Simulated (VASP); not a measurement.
VASP runs on Tb (hcp) share one base input (PBE GGA, plane waves, VASP's PBE PAW potentials (set 64)) and change the settings named in each case.

**INCAR**
```
ALGO  =  Normal
EDIFF  =  1E-6
ENCUT  =  400
GGA  =  PE
ISIF  =  2
ISMEAR  =  1
LASPH  =  T
LCHARG  =  F
LMAXMIX  =  6
LREAL  =  F
LWAVE  =  F
NELM  =  100
PREC  =  Accurate
SIGMA  =  0.1
SYSTEM  =  Tb
```

### POSCAR
```
Tb
1
    1.8000000000    -3.1176910000     0.0000000000
    1.8000000000     3.1176910000     0.0000000000
    0.0000000000     0.0000000000     5.6900000000
Tb
2
Direct
  0.3333330000   0.6666670000   0.2500000000
  0.6666670000   0.3333330000   0.7500000000
```

File KPOINTS:
```
kpoints
0
gamma
 11 11 6
```

POTCAR, in this order: Tb_3 (PBE.64 set). Program: vasp_std.

```
change                                    E(σ→0) (eV/atom)  −TS (eV)
----------------------------------------  ----------------  --------
base run                                           -4.5580    0.0006
ISMEAR = 0, NELECT = 17.5, SIGMA = 0.05            -5.3736   -0.0046
ISMEAR = 0, NELECT = 17.9, SIGMA = 0.05                  …   -0.0029
ISMEAR = 0, NELECT = 17.98, SIGMA = 0.05           -4.5909   -0.0043
ISMEAR = 0, NELECT = 18.02, SIGMA = 0.05                 …   -0.0049
ISMEAR = 0, NELECT = 18.1, SIGMA = 0.05            -4.3927   -0.0057
ISMEAR = 0, NELECT = 18.5, SIGMA = 0.05            -3.7347   -0.0067
```

Q: Complete the blanks.

A: 
- ISMEAR = 0, NELECT = 18.02, SIGMA = 0.05, E(σ→0) (eV/atom): -4.5248
- ISMEAR = 0, NELECT = 17.9, SIGMA = 0.05, E(σ→0) (eV/atom): -4.7230

Charged cells carry a uniform compensating background, and their total energies depend on the zero chosen for the potential, so the fall in energy as electrons are removed doesn't mean that the charged metal is more stable. −TS is per cell of two atoms. It was computed on a single k-mesh, so its small jumps between neighbouring electron counts may come from the mesh. The 4f electrons are frozen in the core of the lanthanide potential, so 4f levels and their magnetism are missing. All runs are without spin polarisation, though Tb is a magnetic metal.

Left out are runs that ran out of time, are held back, or changed the cell or the kind of run, fixed moments of cells without a moment, rows past the twelfth, gaps on odd meshes, pressures of charged cells and columns that move by less than the noise.

The crystal is elemental Tb in the hcp structure. The cell was not relaxed at this level.
